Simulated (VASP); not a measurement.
A cell of ZnS (wurtzite) near equilibrium:

```
ZnS
1.0
    1.92249    -3.32985     0.00000
    1.92249     3.32985     0.00000
    0.00000     0.00000     6.29915
Zn S
2 2
Direct
  0.66667   0.33333   0.50012
  0.33333   0.66667   0.00012
  0.66667   0.33333   0.87488
  0.33333   0.66667   0.37488
```

These are PBE GGA, VASP's PBE PAW potentials (set 64) (plane waves; VASP) values and carry that method's errors.

| run | ΔE (meV/atom) | σxx | σyy | σzz | largest shear component, with its sign (GPa) | gap (eV) |
|---|---|---|---|---|---|---|
| as it is | 0.0 | 0.20 | 0.20 | 0.24 | 0.00 | 2.09 |
| after one change | 3.5 | 0.28 | 0.23 | 0.30 | -1.39 | 2.04 |
Stress is in GPa, positive when the cell is compressed; gaps are those on the k-mesh, and 0.00 means metallic.

Question: Which change was made?
A) shear strain γ_xz = +4.0 %
B) biaxial strain of -1.0 % in the xy plane with the ions relaxed
C) biaxial strain of +3.0 % in the yz plane
D) biaxial strain of -0.5 % in the xy plane with the ions relaxed

Answer: A, shear strain γ_xz = +4.0 %

The compound is ZnS in the wurtzite structure, the high-temperature form.
